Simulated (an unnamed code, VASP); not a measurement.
## Cross-check of SnO2 between VASP and the unnamed code

Wanted: the spread between two codes on one cell, functional and k mesh. The cell is taken from a series of runs on this material, whose earlier steps may have relaxed, scaled, displaced or heated it; both programs get it as it stands.

Method: plane waves, with VASP 6.6.1 beside it; HSE06, in the unnamed code.

**1. Starting point**

The cell holds 3 atoms: 1 Sn and 2 O. Cell: a = 3.063 Å, b = 3.063 Å, c = 28.100 Å, α = 90.0°, β = 90.0°, γ = 120.0°. Vacuum lies along c.

Structure file:

```
Sn O
1.0
     3.06337    0.00000    0.00000
    -1.53168    2.65295    0.00000
     0.00000    0.00000   28.10000
Sn O
1 2
Direct
  0.33333 0.66667 0.50000
  0.66667 0.33333 0.54345
  0.66667 0.33333 0.45655
```

**2. VASP: single point, HSE06**

With cell and atoms fixed, the geometry can't cause a difference; cores, projectors, grids and the points listed under the comparison can.

Lines of VASP's logs that name or quote its potential files are left out.

The run reads the wave functions of an earlier VASP run, which isn't shown here.

INCAR reads:

```
SYSTEM = SnO2
PREC = Accurate
ENCUT = 520
EDIFF = 1E-06
NELM = 100
ISMEAR = 0
SIGMA = 0.01
LREAL = .FALSE.
ALGO = Normal
LHFCALC = .TRUE.
AEXX = 0.25
GGA = PE
HFSCREEN = 0.208
LASPH = .TRUE.
NBANDS = 19
PRECFOCK = Fast
LORBIT = 11
LWAVE = .FALSE.
LCHARG = .FALSE.
KPAR = 4
NCORE = 2
ISIF = 2
LDIPOL = .TRUE.
IDIPOL = 3
DIPOL = 0.5 0.5 0.5
LVHAR = .TRUE.
```

POSCAR reads:

```
SnO2
1.0
    3.0633657874      0.0000000000      0.0000000000
   -1.5316828937      2.6529525930      0.0000000000
    0.0000000000      0.0000000000     28.1000000000
Sn O
1 2
Direct
    0.3333333333      0.6666666667      0.5000000000
    0.6666666667      0.3333333333      0.5434533073
    0.6666666667      0.3333333333      0.4565466927
```

KPOINTS reads:

```
Automatic mesh
0
Gamma
6 6 1
0 0 0
```

PAW data sets: Sn_d and O (PBE family, release 64).

The run is started by

```console
$ mpirun -np 8 vasp_std
```

Numbers of over 12 decimals in the logs are rounded to 6 here.

Log:

```text
[banner, memory and clock lines left out]
running    8 mpi-ranks, on    1 nodes
 distrk:  each k-point on    2 cores,    4 groups
 distr:  one band on    2 cores,    1 groups

 POSCAR found type information on POSCAR SnO
 POSCAR found :  2 types and       3 ions
 LDA part: xc-table for (Slater+PW92), standard interpolation
 found WAVECAR, reading the header
 POSCAR, INCAR and KPOINTS ok, starting setup
 FFT: planning ... GRIDC
 FFT: planning ... GRID_SOFT
 FFT: planning ... GRID
 reading WAVECAR
 the WAVECAR file was read successfully
 initial charge from wavefunction
 entering main loop
       N       E                     dE             d eps       ncg     rms          rms(c)
DAV:   1    -0.213036032257E+02   -0.21304E+02   -0.74891E-01   359   0.829E+00    0.101E+00
DAV:   2    -0.213095901332E+02   -0.59869E-02   -0.59740E-02   314   0.259E+00    0.806E-01
DAV:   3    -0.213061347608E+02    0.34554E-02   -0.97576E-03   411   0.105E+00    0.545E-01
DAV:   4    -0.213053932590E+02    0.74150E-03   -0.17218E-03   360   0.355E-01    0.315E-01
DAV:   5    -0.213050866381E+02    0.30662E-03   -0.40449E-04   391   0.199E-01    0.175E-01
DAV:   6    -0.213050212877E+02    0.65350E-04   -0.81991E-05   308   0.803E-02    0.103E-01
DAV:   7    -0.213050101636E+02    0.11124E-04   -0.20067E-05   373   0.491E-02    0.626E-02
DAV:   8    -0.213050161899E+02   -0.60262E-05   -0.81343E-06   397   0.281E-02    0.373E-02
DAV:   9    -0.213050250317E+02   -0.88418E-05   -0.22910E-06   309   0.141E-02    0.223E-02
DAV:  10    -0.213050331794E+02   -0.81477E-05   -0.12416E-06   293   0.934E-03    0.133E-02
DAV:  11    -0.213050400783E+02   -0.68989E-05   -0.57629E-07   301   0.625E-03    0.818E-03
DAV:  12    -0.213050454600E+02   -0.53817E-05   -0.37663E-07   293   0.464E-03    0.513E-03
DAV:  13    -0.213050496360E+02   -0.41760E-05   -0.23055E-07   301   0.335E-03    0.335E-03
DAV:  14    -0.213050530412E+02   -0.34052E-05   -0.17029E-07   285   0.252E-03    0.235E-03
DAV:  15    -0.213050556264E+02   -0.25851E-05   -0.12339E-07   293   0.194E-03    0.177E-03
DAV:  16    -0.213050574901E+02   -0.18637E-05   -0.87833E-08   285   0.151E-03    0.146E-03
DAV:  17    -0.213050591472E+02   -0.16572E-05   -0.74904E-08   293   0.126E-03    0.127E-03
DAV:  18    -0.213050603249E+02   -0.11777E-05   -0.54792E-08   277   0.104E-03    0.115E-03
DAV:  19    -0.213050611765E+02   -0.85159E-06   -0.42566E-08   285   0.877E-04
   1 F= -.21305061E+02 E0= -.21305061E+02  d E =-.827954E-12
```

From OUTCAR (step 2):

```text
ion  position               nearest neighbor table
   1  0.333  0.667  0.500-   2 2.15   3 2.15   2 2.15   3 2.15   2 2.15   3 2.15
   2  0.667  0.333  0.543-   1 2.15   1 2.15   1 2.15
   3  0.667  0.333  0.457-   1 2.15   1 2.15   1 2.15

  LATTYP: Found a hexagonal cell.
 ALAT       =     3.0633657874
 C/A-ratio  =     9.1729169646

 Subroutine GETGRP returns: Found 12 space group operations
 (whereof 12 operations were pure point group operations)

The static configuration has the point symmetry D_3h.

 Found      7 irreducible k-points:

   k-points           NKPTS =      7   k-points in BZ     NKDIM =     36   number of bands    NBANDS=     19

   dimension x,y,z NGX =    24 NGY =   24 NGZ =  210
   dimension x,y,z NGXF=    48 NGYF=   48 NGZF=  420

   ENCUT  =  520.0 eV  38.22 Ry    6.18 a.u.   5.70  5.70 52.25*2*pi/ulx,y,z

   NELECT =      26.0000    total number of electrons

 k-points in reciprocal lattice and weights: Automatic mesh
   0.00000000  0.00000000  0.00000000       0.028
   0.16666667  0.00000000  0.00000000       0.167
   0.33333333  0.00000000  0.00000000       0.167
   0.50000000  0.00000000  0.00000000       0.083
   0.16666667  0.16666667  0.00000000       0.167
   0.33333333  0.16666667  0.00000000       0.333
   0.33333333  0.33333333  0.00000000       0.056

  exchange ACFDT corr.  =         0.00000000  see jH, gK, PRB 81, 115126

 dipolmoment           0.000000      0.000000      0.000000 electrons x Angstroem

 average (electrostatic) potential at core
       1-106.4996       2 -74.1515       3 -74.1515

 E-fermi :  -7.3762

 k-point     1 :       0.0000    0.0000    0.0000
  band No.  band energies     occupation
    ...
      9      -8.6887      2.00000
     10      -8.6887      2.00000
     11      -8.1805      2.00000
     12      -8.1098      2.00000
     13      -8.1098      2.00000
     14      -5.4250      0.00000
     15       0.1554      0.00000
     16       2.1855      0.00000
     17       2.4007      0.00000
     18       2.4886      0.00000
    ...

 k-point     2 :       0.1667    0.0000    0.0000
  band No.  band energies     occupation
    ...
      9      -9.9770      2.00000
     10      -9.1078      2.00000
     11      -9.0820      2.00000
     12      -8.1623      2.00000
     13      -8.0069      2.00000
     14      -4.0859      0.00000
     15       1.4123      0.00000
     16       2.6439      0.00000
     17       3.0111      0.00000
     18       3.0135      0.00000
    ...

 k-point     3 :       0.3333    0.0000    0.0000
  band No.  band energies     occupation
    ...
      9     -11.0597      2.00000
     10     -10.6413      2.00000
     11      -9.8175      2.00000
     12      -8.2638      2.00000
     13      -7.6675      2.00000
     14      -2.5592      0.00000
     15       0.1206      0.00000
     16       3.4371      0.00000
     17       4.3889      0.00000
     18       4.7132      0.00000
    ...

  Total       -0.3538642     -0.3538642     -1.5866483      0.0000000      0.0000000      0.0000000
  in kB       -2.4826333     -2.4826333    -11.1315744      0.0000000      0.0000000      0.0000000
  external PRESSURE =      -5.3656136 kB  Pullay stress =       0.0000000 kB

  energy-cutoff  :      520.00
  volume of cell :      228.37
      direct lattice vectors                 reciprocal lattice vectors
     3.063365787  0.000000000  0.000000000     0.326438326  0.188469255  0.000000000
    -1.531682894  2.652952593  0.000000000     0.000000000  0.376938511  0.000000000
     0.000000000  0.000000000 28.100000000     0.000000000  0.000000000  0.035587189

 POSITION                                       TOTAL-FORCE (eV/Angst)
 -----------------------------------------------------------------------------------
     -0.00000      1.76864     14.05000         0.000000      0.000000      0.000000
      1.53168      0.88432     15.27104         0.000000     -0.000000     -0.619786
      1.53168      0.88432     12.82896        -0.000000      0.000000      0.619786
 -----------------------------------------------------------------------------------
    total drift:                                0.000000     -0.000001      0.000000

  FREE ENERGIE OF THE ION-ELECTRON SYSTEM (eV)
  ---------------------------------------------------
  free  energy   TOTEN  =       -21.3050611765 eV

  energy  without entropy=      -21.3050611765  energy(sigma->0) =      -21.30506118

 vacuum level on the upper side and lower side of the slab         2.307         2.307

 total charge
# of ion       s       p       d       tot
------------------------------------------
    1        0.923   1.074  10.290  12.288
    2        1.592   3.388   0.000   4.980
    3        1.592   3.388   0.000   4.980
--------------------------------------------------
tot          4.108   7.849  10.290  22.248

[... 3 further parts left out ...]
```

The k-mesh is coarse for exact exchange; levels may shift by about 0.1 eV on a finer one.

**3. The unnamed code: single point, HSE06**

The unnamed code runs on its PAW soft_1 files.

The same cell, functional and mesh now go to the unnamed code, which takes its cutoff from its data sets.

input.yaml reads:

```yaml
crystal:
  lattice:
    - [3.0633657874, 0.0, 0.0]
    - [-1.5316828937, 2.652952593, 0.0]
    - [0.0, 0.0, 28.1]
  atoms:
    - { symbol: Sn, position: [0.3333333333, 0.6666666667, 0.5] }
    - { symbol: O, position: [0.6666666667, 0.3333333333, 0.5434533073] }
    - { symbol: O, position: [0.6666666667, 0.3333333333, 0.4565466927] }
  periodic: [true, true, false]
kpoints:
  mp_grid: { grid: [6, 6, 1] }
  band_path:
    path: [[0.0, 0.0, 0.0], [0.5, 0.0, 0.0], [0.3333333333, 0.3333333333, 0.0]]
    npoints: 1
hamiltonian:
  xc: hse06
  pseudopotentials: { kind: paw, paw: { folder: soft_1 } }
scf:
  occupations: { method: fixed }
  n_extra_bands: 5
  convergence: { dr2_threshold: 1.0e-10 }
output:
  eigenvalues: true
```

The run is started by

```console
$ dft run input.yaml --threads 8 --pin off --max-ram 17510MiB --backend cpu --events-out ev --progress --plain --runs-dir out
```

Log:

```text
scf.n_extra_bands = 5 over 13 filled bands (N_el = 26.0): the run solves 18 bands
Engine: dft, aarch64-unknown-linux-gnu
Pseudopotentials: kind: paw
Pseudopotential: Sn, paw, valence charge 14, recommended cutoff 420 eV (normal), soft_1/Sn.paw
Pseudopotential: O, paw, valence charge 6, recommended cutoff 420 eV (normal), soft_1/O.paw
Functional definition: HSE06
  parameter a = 0.25
  parameter omega = 0.11/bohr
  exchange = pbe_x - a*pbe_x_sr(omega) + a*exact_x_sr(omega)
  correlation = pbe_c
davidson cushion auto → on  (no smearing: the cushion is to keep the highest requested band from converging to the state above it; pin scf.eigensolver.cushion to override)
Crystal: 3 atoms, lattice volume = 228.368 Å³
Basis set: ecut = 420 eV, 4437 PW (Γ)
Bands: 18, of which v1, the nominal top of the filled ones, is band 13 counted from 1 (12 counted from 0)
Symmetry: 12 space group operations
Space group: P-6m2 (ITA 187), of the structure as read, at distance tolerance 6.1e-5 Å
k-points: 7 of 36 (time reversal used)
Non-local potential: Sn, projectors of the file, l = 0: 2, l = 1: 2, l = 2: 2, l = 3: 1
Non-local potential: O, projectors of the file, l = 0: 2, l = 1: 2, l = 2: 1
PAW form: soft (Blöchl's): semilocal exchange-correlation on the pseudo side does not see the compensation charge
PAW frozen core: Sn, regenerated for the run's functional, and the local potential with it (the file was generated under x = pbe(κ = 0.804, μ = 0.219515), c = pbe(β = 0.066725))
PAW frozen core: O, regenerated for the run's functional, and the local potential with it (the file was generated under x = pbe(κ = 0.804, μ = 0.219515), c = pbe(β = 0.066725))
PAW one-centre angular grid: Sn, 590 points (default); XC on 64 Gauss nodes
PAW one-centre angular grid: O, 110 points (default); XC on 96 Gauss nodes
Initial density: superposition of atomic densities (neutral atoms: chi_scale 0, normalization atom)
Initial wavefunctions: pseudopotential atomic-orbital guess
Functional: x = pbe(κ = 0.804, μ = 0.219515), c = pbe(β = 0.066725), warm-up for x = pbe(κ = 0.804, μ = 0.219515) + 0.25 (exact − pbe) at short range (hse, ω = 0.207870 Å⁻¹), c = pbe(β = 0.066725); HSE06 as pw.x's `hse` composes it (authors' and Libxc's form: `xc: wpbeh`)
iter 1 solved again at ethr=4.32e-2 eV; its pass at ethr=1.00e-1 eV (dr2=1.12e1 eV) is discarded
SCF iter   1: F=—  HF=-7160.073114 eV  |F-HF|=—  |Δ(HF+E_count)|=         —  Δρ=6.43e-2  dr2=1.12e1  ethr=4.32e-2  ⟨swp⟩=4.1  Hψ=724  notcnv=0
preconditioner: auto → none  [insulator: Δε(μ)=2.566 eV  Ē_g=19.749 eV  n_scr=16 (ndim 8)  ℏωp=12.5 eV  f_vac=0.795]
SCF iter   2: F=—  HF=-7158.462536 eV  |F-HF|=—  |Δ(HF+E_count)|=    1.61e0  Δρ=5.33e-2  dr2=5.11e0  ethr=4.29e-2  ⟨swp⟩=4.9  Hψ=376  notcnv=0
iter 3 solved again at ethr=4.29e-4 eV; its pass at ethr=1.97e-2 eV (dr2=1.11e-1 eV) is discarded
SCF iter   3: F=—  HF=-7157.150548 eV  |F-HF|=—  |Δ(HF+E_count)|=    1.31e0  Δρ=1.02e-2  dr2=1.13e-1  ethr=4.29e-4  ⟨swp⟩=4.7  Hψ=672  notcnv=0  defer=11
SCF iter   4: F=—  HF=-7157.137882 eV  |F-HF|=—  |Δ(HF+E_count)|=   1.27e-2  Δρ=1.28e-3  dr2=4.41e-3  ethr=4.29e-4  ⟨swp⟩=3.7  Hψ=312  notcnv=0  defer=4
SCF iter   5: F=—  HF=-7157.136520 eV  |F-HF|=—  |Δ(HF+E_count)|=   1.36e-3  Δρ=4.59e-4  dr2=3.97e-4  ethr=1.70e-5  ⟨swp⟩=5.3  Hψ=391  notcnv=0  defer=6
SCF iter   6: F=—  HF=-7157.136459 eV  |F-HF|=—  |Δ(HF+E_count)|=   6.15e-5  Δρ=1.71e-4  dr2=6.61e-5  ethr=1.53e-6  ⟨swp⟩=4.7  Hψ=411  notcnv=0  defer=5
SCF iter   7: F=-7157.136431 eV  HF=-7157.136434 eV  |F-HF|=3.13e-6  |Δ(HF+E_count)|=   2.50e-5  Δρ=5.40e-5  dr2=6.48e-6  ethr=2.54e-7  ⟨swp⟩=3.9  Hψ=344  notcnv=0  defer=6
SCF 1 stopped early in 7 iterations: F = -7157.136431 eV  dr2 = 6.48e-6
  greatest PAW one-centre occupation: 0.994 electrons in one spin orbital (limit 2), on the Sn atom at site 0 (counted from 0), in its partial waves of l = 2
Initial density: handed on by an earlier stage of this run
Initial wavefunctions: those handed on with the density
Functional: x = pbe(κ = 0.804, μ = 0.219515) + 0.25 (exact − pbe) at short range (hse, ω = 0.207870 Å⁻¹), c = pbe(β = 0.066725); HSE06 as pw.x's `hse` composes it (authors' and Libxc's form: `xc: wpbeh`)
Exchange kernel: α = 0.2500, screened, ω = 0.2079 Å⁻¹, Wigner–Seitz truncation, v(0) = 1043.4080 eV·Å³, q-mesh 6×6×1, nearest image of the exchange supercell L = 18.38 Å, pair-density grid 15×15×135, without the augmentation charges, whose exchange is taken in its separable form by FFT convolution over the k-point mesh (sized by the pseudopotential files, 18×18×192 at the most), smooth part of the exact exchange by density-matrix convolution
Frozen-core exchange: fock
SCF iter   1: F=—  HF=-7160.486339 eV  |F-HF|=—  |Δ(HF+E_count)|=         —  Δρ=4.40e-3  dr2=5.21e-2  ethr=2.49e-7  ⟨swp⟩=14.9  Hψ=890  notcnv=0
preconditioner: auto → none  [insulator: Δε(μ)=2.096 eV  Ē_g=22.132 eV  n_scr=16 (ndim 8)  ℏωp=12.5 eV  f_vac=0.807]
[...]
SCF iter   3: F=—  HF=-7160.482332 eV  |F-HF|=—  |Δ(HF+E_count)|=   1.37e-2  Δρ=4.86e-4  dr2=5.03e-4  ethr=2.49e-7  ⟨swp⟩=6.1  Hψ=581  notcnv=0  defer=7
SCF iter   4: F=—  HF=-7160.482216 eV  |F-HF|=—  |Δ(HF+E_count)|=   1.16e-4  Δρ=1.03e-4  dr2=3.87e-5  ethr=2.49e-7  ⟨swp⟩=4.3  Hψ=429  notcnv=0
SCF iter   5: F=-7160.482368 eV  HF=-7160.482371 eV  |F-HF|=2.46e-6  |Δ(HF+E_count)|=   1.55e-4  Δρ=7.32e-5  dr2=4.81e-6  ethr=9.24e-8  ⟨swp⟩=5.1  Hψ=473  notcnv=0
SCF 2 stopped early in 5 iterations: F = -7160.482368 eV  dr2 = 4.81e-6
  greatest PAW one-centre occupation: 0.995 electrons in one spin orbital (limit 2), on the Sn atom at site 0 (counted from 0), in its partial waves of l = 2
hybrid outer 1: dexx = +1.502e-2 eV, tail = 5.10e-5 eV
Exchange kernel: α = 0.2500, screened, ω = 0.2079 Å⁻¹, Wigner–Seitz truncation, v(0) = 1043.4080 eV·Å³, q-mesh 6×6×1, nearest image of the exchange supercell L = 18.38 Å, pair-density grid 15×15×135, without the augmentation charges, whose exchange is taken in its separable form by FFT convolution over the k-point mesh (sized by the pseudopotential files, 18×18×192 at the most), smooth part of the exact exchange by density-matrix convolution
Frozen-core exchange: fock
SCF iter   1: F=—  HF=-7160.481998 eV  |F-HF|=—  |Δ(HF+E_count)|=         —  Δρ=3.05e-5  dr2=9.92e-7  ethr=9.81e-7  ⟨swp⟩=2.9  Hψ=296  notcnv=0
preconditioner: auto → none  [insulator: Δε(μ)=2.028 eV  Ē_g=22.201 eV  n_scr=16 (ndim 8)  ℏωp=12.5 eV  f_vac=0.809]
SCF iter   2: F=—  HF=-7160.481999 eV  |F-HF|=—  |Δ(HF+E_count)|=   1.27e-6  Δρ=1.31e-5  dr2=1.69e-7  ethr=3.51e-9  ⟨swp⟩=6.4  Hψ=555  notcnv=0  defer=2
SCF iter   3: F=—  HF=-7160.481999 eV  |F-HF|=—  |Δ(HF+E_count)|=   3.80e-8  Δρ=5.77e-6  dr2=2.82e-8  ethr=5.46e-10  ⟨swp⟩=3.9  Hψ=313  notcnv=0  defer=2
SCF iter   4: F=—  HF=-7160.481999 eV  |F-HF|=—  |Δ(HF+E_count)|=   8.77e-8  Δρ=2.14e-6  dr2=5.14e-9  ethr=8.04e-11  ⟨swp⟩=5.4  Hψ=481  notcnv=0  defer=2
iter 5 solved again at ethr=1.00e-12 eV; its pass at ethr=1.84e-11 eV (dr2=1.15e-10 eV) is discarded
SCF iter   5: F=—  HF=-7160.481999 eV  |F-HF|=—  |Δ(HF+E_count)|=   1.50e-9  Δρ=3.09e-7  dr2=1.73e-10  ethr=1.00e-12  ⟨swp⟩=5.3  Hψ=676  notcnv=0
SCF iter   6: F=-7160.481999 eV  HF=-7160.481999 eV  |F-HF|=2.00e-11  |Δ(HF+E_count)|=  9.44e-10  Δρ=1.88e-7  dr2=3.24e-11  ethr=1.00e-12  ⟨swp⟩=7.0  Hψ=451  notcnv=0
SCF 3 converged in 6 iterations: F = -7160.481999 eV  dr2 = 3.24e-11
hybrid outer 2: dexx = +6.192e-7 eV, tail = 1.10e-8 eV, Δε = 2.78e-3 eV (about 5.51e-5 eV left of the loop's levels)
NSCF: frozen V_eff on 3 k-points
hybrid SCF converged: 2 outer / 11 inner (+7 warm-up), last move |dexx| = 6.19e-7 eV, tail = 1.10e-8 eV
Stability not checked: this state was not tested for a lower state beside it, because the functional holds exact exchange (a hybrid, or Hartree-Fock), whose exchange loop this test does not read (fock_operator; see scf.lower_state_search)
Free energy (F): -7160.481999 eV
Frozen-core exchange: fock
Harris-Foulkes:  -7160.481999 eV  (|F-HF|=2.00e-11)
Internal energy: -7160.481999 eV  (E = F + TS)
E sigma→0 (E₀):  -7160.481999 eV
Fermi energy:    -9.758347 eV
--- Per-component energies (eV) ---
  E_band       = -582.072355
  E_kinetic    = 506.414475
  E_local      = -46086.512946  (includes V_loc(G=0)·N_el)
  E_nonlocal   = 244.127619
  E_hartree    = 22740.828660
  E_xc         = -214.855061
  E_vxc        = -209.001056  (∫ρ·V_xc dr)
  E_exx        = -74.913049  (= α·E_x^exact, valence–valence)
  E_paw        = -4679.385935  (= ΣΔE_a)
  E_vpaw       = -368.932881  (= ΣTr[D̂ρ^β])
  E_aug_tail   = 0.001705  (compensation charges beyond the density's cutoff)
  E_ewald      = 20403.606976
  E_core_change = 0.205557  (= ΣΔE_core)
  E_smearing   = -0.000000  (= −TS)
  E_closure    = -0.000000  (closes the sum)
  Σ components = -7160.481999   (vs F -7160.481999, Δ=9.09e-13)
--- Band table (eV; the first three rows and the last of 7) ---
  k-point 0: bands = [... 9 lower, -11.0136, -10.5195, -10.4372, -10.4372, -7.7304, -2.1718, -0.1990, 0.0056, ... 1 higher]
  k-point 1: bands = [... 9 lower, -11.4336, -11.4066, -10.4891, -10.3445, -6.3978, -0.9206, 0.2641, 0.6209, ... 1 higher]
  k-point 2: bands = [... 9 lower, -12.9641, -12.1417, -10.5895, -10.0050, -4.8704, -2.1896, 1.1022, 2.0013, ... 1 higher]
  k-point 6: bands = [... 9 lower, -13.1717, -13.0747, -11.7167, -9.7583, -3.2311, -2.9263, 2.3601, 3.0702, ... 1 higher]
  the weakly bound empty levels are not read free of the cell's end (exact_exchange)
```

Wall time 13 s (8 threads of Arm Neoverse V2, shared host); peak memory 2.4 GiB.

**4. Comparison**

Known differences besides the potentials themselves: exact exchange at q = 0 is treated differently, which shows on coarse meshes; VASP keeps PBE cores, the unnamed code makes them for the functional; fixed occupations in the unnamed code, narrow Gaussian smearing in VASP; the unnamed code cuts the interaction across the vacuum, VASP repeats the sheet with a dipole correction (LDIPOL); the cutoff is 420 eV in the unnamed code and 520 eV in VASP; VASP takes a coarser grid for exact exchange (PRECFOCK = Fast). Total energies have different zeros and are not compared.

Both answers:

| quantity | unnamed code | VASP | difference |
| --- | --- | --- | --- |
| gap on the k mesh (eV) | 2.028 | 1.996 | +0.032 |

A gap on the mesh is an upper bound, since the band edges may lie between its points. Where the cell holds vacuum, a pressure given here is an average over it and none of the material.

**5. Results**

| Quantity | Value |
| --- | --- |
| difference in gap on the k mesh (single point, HSE06) | 0.032 eV |

**Reading.** The difference in gap on the k mesh is 0.032 eV (single point, HSE06), within the 0.08 eV picked in this series as the mark of a large difference. How closely two codes agree says nothing of how well the functional describes the real material.

[Lines on the potential files, build, host, timing and source positions are cut from VASP's logs without a mark.]

[Logs are printed without paths, hosts, clocks, repeated set-up lines and the standing remarks that a program may print on its own settings, such as how far it seeks lower states.]

[Hosts, paths, dates, database ids (printed as entryN), source tags and the programs' standing remarks are cut or masked in the printed files.]

[VASP runs that did not converge can be left out without a line of their own.]
